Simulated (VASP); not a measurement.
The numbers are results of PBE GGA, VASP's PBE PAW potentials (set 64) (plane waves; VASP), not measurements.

VASP input:

### KPOINTS
```
Regular mesh
0
Gamma
  12 12 12
```

INCAR:
```
ALGO  =  Normal
EDIFF  =  1E-6
ENCUT  =  400
GGA  =  PE
ISIF  =  2
ISMEAR  =  0
LASPH  =  T
LCHARG  =  F
LMAXMIX  =  6
LREAL  =  F
LWAVE  =  F
NELM  =  100
PREC  =  Accurate
SIGMA  =  0.05
SYSTEM  =  HgSe
```

POSCAR:
```
HgSe
1
    0.0000000000     3.0400000000     3.0400000000
    3.0400000000     0.0000000000     3.0400000000
    3.0400000000     3.0400000000     0.0000000000
Hg Se
1 1
Direct
  0.0000000000   0.0000000000   0.0000000000
  0.2500000000   0.2500000000   0.2500000000
```

POTCAR, in this order: Hg Se (PBE.64 set). Program: vasp_std.

The run wrote:

### OSZICAR
```
       N       E                     dE             d eps       ncg     rms          rms(c)
DAV:   1     0.970158786293E+02    0.97016E+02   -0.75610E+03  1904   0.100E+03
DAV:   2    -0.524081134051E+00   -0.97540E+02   -0.92967E+02  2152   0.257E+02
DAV:   3    -0.430199712575E+01   -0.37779E+01   -0.37668E+01  2182   0.523E+01
DAV:   4    -0.431944801223E+01   -0.17451E-01   -0.17450E-01  2062   0.366E+00
DAV:   5    -0.431955055826E+01   -0.10255E-03   -0.10255E-03  2172   0.261E-01    0.846E+00
DAV:   6    -0.402338291944E+01    0.29617E+00   -0.61722E-01  2674   0.122E+01    0.644E+00
DAV:   7    -0.401255353250E+01    0.10829E-01   -0.14085E-01  2022   0.314E+00    0.275E+00
DAV:   8    -0.401164954666E+01    0.90399E-03   -0.18291E-02  1932   0.197E+00    0.235E-01
DAV:   9    -0.401146569958E+01    0.18385E-03   -0.22885E-03  2227   0.770E-01    0.968E-02
DAV:  10    -0.401146664701E+01   -0.94743E-06   -0.20084E-04  1937   0.213E-01    0.324E-02
DAV:  11    -0.401148241311E+01   -0.15766E-04   -0.52294E-05  1922   0.832E-02    0.161E-02
DAV:  12    -0.401148028121E+01    0.21319E-05   -0.13664E-05  2192   0.594E-02    0.539E-03
DAV:  13    -0.401148054750E+01   -0.26629E-06   -0.15030E-06  1538   0.828E-03
   1 F= -.40114805E+01 E0= -.40114543E+01  d E =-.525414E-04
```

**OUTCAR**
```
------------------------ aborting loop because EDIFF is reached ----------------------------------------
  FORCE on cell =-STRESS in cart. coord.  units (eV):
  Direction    XX          YY          ZZ          XY          YZ          ZX
  --------------------------------------------------------------------------------------
  Total        1.7285901      1.7285901      1.7285901     -0.0000000      0.0000000     -0.0000000
  in kB       49.2892112     49.2892112     49.2892112     -0.0000000      0.0000000     -0.0000000
  external PRESSURE =      49.2892112 kB  Pullay stress =       0.0000000 kB
  volume of cell :       56.19
      direct lattice vectors                 reciprocal lattice vectors
     0.000000000  3.040000000  3.040000000    -0.164473684  0.164473684  0.164473684
     3.040000000  0.000000000  3.040000000     0.164473684 -0.164473684  0.164473684
     3.040000000  3.040000000  0.000000000     0.164473684  0.164473684 -0.164473684
  FREE ENERGIE OF THE ION-ELECTRON SYSTEM (eV)
  ---------------------------------------------------
  free  energy   TOTEN  =        -4.0114805475 eV

  energy  without entropy=       -4.0114280061  energy(sigma->0) =       -4.01145428
```
(Selected blocks of OUTCAR.)

**OUTCAR**
```
 val. band max:        1.7600288585   @ k =   0.0000   0.0000   0.0000

 cond. band min:       2.1309922540   @ k =   0.0833   0.0000   0.0000


 Fermi energy:         1.7778178775

 k-point     1 :       0.0000    0.0000    0.0000
  band No.  band energies     occupation
      1     -11.7151      2.00000
      2      -5.4196      2.00000
      3      -5.4196      2.00000
      4      -5.4196      2.00000
      5      -4.6734      2.00000
      6      -4.6734      2.00000
      7       0.8235      2.00000
      8       1.7600      1.38514
      9       1.7600      1.38514
     10       1.7600      1.38514
     11       7.2489      0.00000
     12       7.2489      0.00000
     13       7.2489      0.00000

 k-point     2 :       0.0833    0.0000    0.0000
  band No.  band energies     occupation
      1     -11.6848      2.00000
      2      -5.4083      2.00000
      3      -5.4055      2.00000
      4      -5.4055      2.00000
      5      -4.6748      2.00000
      6      -4.6748      2.00000
      7       0.3234      2.00000
      8       1.6858      1.99075
      9       1.6858      1.99075
     10       2.1310      0.00000
     11       7.0441      0.00000
     12       7.3522      0.00000
     13       7.3522      0.00000

 k-point     3 :       0.1667    0.0000    0.0000
  band No.  band energies     occupation
      1     -11.6006      2.00000
      2      -5.3681      2.00000
      3      -5.3681      2.00000
      4      -5.3619      2.00000
      5      -4.6760      2.00000
      6      -4.6760      2.00000
      7      -0.5472      2.00000
      8       1.4921      2.00000
      9       1.4921      2.00000
     10       2.5884      0.00000
     11       6.8759      0.00000
     12       7.6023      0.00000
     13       7.6023      0.00000

 k-point     4 :       0.2500    0.0000    0.0000
  band No.  band energies     occupation
      1     -11.4827      2.00000
      2      -5.3211      2.00000
      3      -5.3211      2.00000
...
```

Unless said otherwise, spin-orbit coupling is left out, though it shifts the bands of the heavy elements here.

The compound is HgSe in the zinc blende structure. The cell was not relaxed at this level. The run is one of a series of settings (KPOINTS 12×12×12 Γ-centred mesh against the base run), some of them coarse on purpose.
